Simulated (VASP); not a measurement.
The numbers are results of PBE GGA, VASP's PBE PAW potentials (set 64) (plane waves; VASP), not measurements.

Input for VASP

### INCAR
```
! general
SYSTEM  = TiC
PREC    = Accurate
ENCUT   = 600   ! plane-wave cut-off (eV)
LREAL   = .False.
LASPH   = .True.   ! aspherical one-centre terms

! electronic loop
EDIFF   = 1E-7
NELM    = 100
ALGO    = Normal
LMAXMIX = 4   ! l cut-off of mixed one-centre charges

! smearing
ISMEAR  = 1   ! Methfessel-Paxton
SIGMA   = 0.1

! functional
GGA     = PE

! ions
ISIF    = 2

! output
LWAVE   = .False.
LCHARG  = .False.
```

File KPOINTS:
```
kpoints
0
Gamma
 14 14 14
0 0 0
```

### POSCAR
```
TiC
1
    0.0000000000     2.1508543596     2.1508543596
    2.1671076671    -0.0162533075     2.1671076671
    2.1671076671     2.1671076671    -0.0162533075
Ti C
1 1
Direct
  0.0000000000   0.0000000000   0.0000000000
  0.5000000000   0.5000000000   0.5000000000
```

POTCAR, in this order: Ti_sv C (PBE.64 set). Program: vasp_std.

Problem. What will the output report for the number of irreducible k-points (NKPTS), number of bands (NBANDS), largest plane-wave count, number of space-group operations, FFT grid (NGX, NGY, NGZ)?

Solution. 
- number of irreducible k-points (NKPTS) = 428
- number of bands (NBANDS) = 12
- largest plane-wave count = 692
- number of space-group operations = 8
- FFT grid (NGX, NGY, NGZ) = 24 × 24 × 24

The compound is TiC in the rock salt structure. This cell was strained or had an atom moved on purpose.
